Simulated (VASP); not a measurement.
Input:

```xyz
1
Lattice="0.0000 2.7115 2.6844 2.6844 0.0000 2.6844 2.6844 2.7115 0.0000" Properties=species:S:1:pos:R:3 pbc="T T T"
Yb     0.0000     0.0000     0.0000
```

These are PBE GGA, VASP's PBE PAW potentials (set 64) (plane waves; VASP) values and carry that method's errors. Settings: 480 eV cut-off, 8×8×8 Γ-centred mesh, Gaussian smearing of 0.050 eV, potentials Yb_2.

The 4f electrons are frozen in the core of the lanthanide potential, so 4f levels, which can set the real gap, and their magnetism are missing.

Estimate the energy per atom (σ→0).

```yaml
energy per atom (σ→0): -1474 meV/atom
```

The compound is Yb in the fcc structure. This cell was strained or had an atom moved on purpose.
